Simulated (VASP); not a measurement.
OSZICAR of a VASP run on SiC (cell strained and one atom displaced from the space group 186 structure):

File OSZICAR:
```
       N       E                     dE             d eps       ncg     rms          rms(c)
DAV:   1     0.363100754544E+02    0.36310E+02   -0.74811E+03  2376   0.119E+03
DAV:   2    -0.306630223550E+02   -0.66973E+02   -0.61415E+02  3544   0.188E+02
DAV:   3    -0.336310734114E+02   -0.29681E+01   -0.29530E+01  3096   0.397E+01
DAV:   4    -0.336656615176E+02   -0.34588E-01   -0.34561E-01  2940   0.507E+00
DAV:   5    -0.336662968152E+02   -0.63530E-03   -0.63517E-03  3056   0.650E-01    0.121E+01
DAV:   6    -0.301689527554E+02    0.34973E+01   -0.10566E+01  2908   0.206E+01    0.538E+00
DAV:   7    -0.300901510797E+02    0.78802E-01   -0.86863E-01  3060   0.619E+00    0.240E+00
DAV:   8    -0.300749607070E+02    0.15190E-01   -0.46120E-02  2792   0.161E+00    0.537E-01
DAV:   9    -0.300743343042E+02    0.62640E-03   -0.62514E-03  2980   0.610E-01    0.133E-01
DAV:  10    -0.300746085055E+02   -0.27420E-03   -0.76638E-04  2792   0.198E-01    0.551E-02
DAV:  11    -0.300746222693E+02   -0.13764E-04   -0.12816E-04  2852   0.867E-02    0.127E-02
DAV:  12    -0.300746231980E+02   -0.92863E-06   -0.45315E-06  2960   0.176E-02
   1 F= -.30074623E+02 E0= -.30074623E+02  d E =-.152657E-11
```

**Question.** Which electronic solver shows in the log?

**Answer.** It is blocked Davidson (ALGO = Normal, or the opening steps of other solvers). The INCAR had ALGO = Normal.

**Question.** Can the final energy be trusted as converged?

**Answer.** The run converged. It stopped with EDIFF = 1E-6, NELM = 100 (PBE GGA, plane waves, VASP's PBE PAW potentials (set 64)).

The compound is SiC in the wurtzite structure, the rare 2H polytype. The cell is strained, so that it is no longer exactly hexagonal, and one carbon atom is displaced from its ideal site. Neither was relaxed.
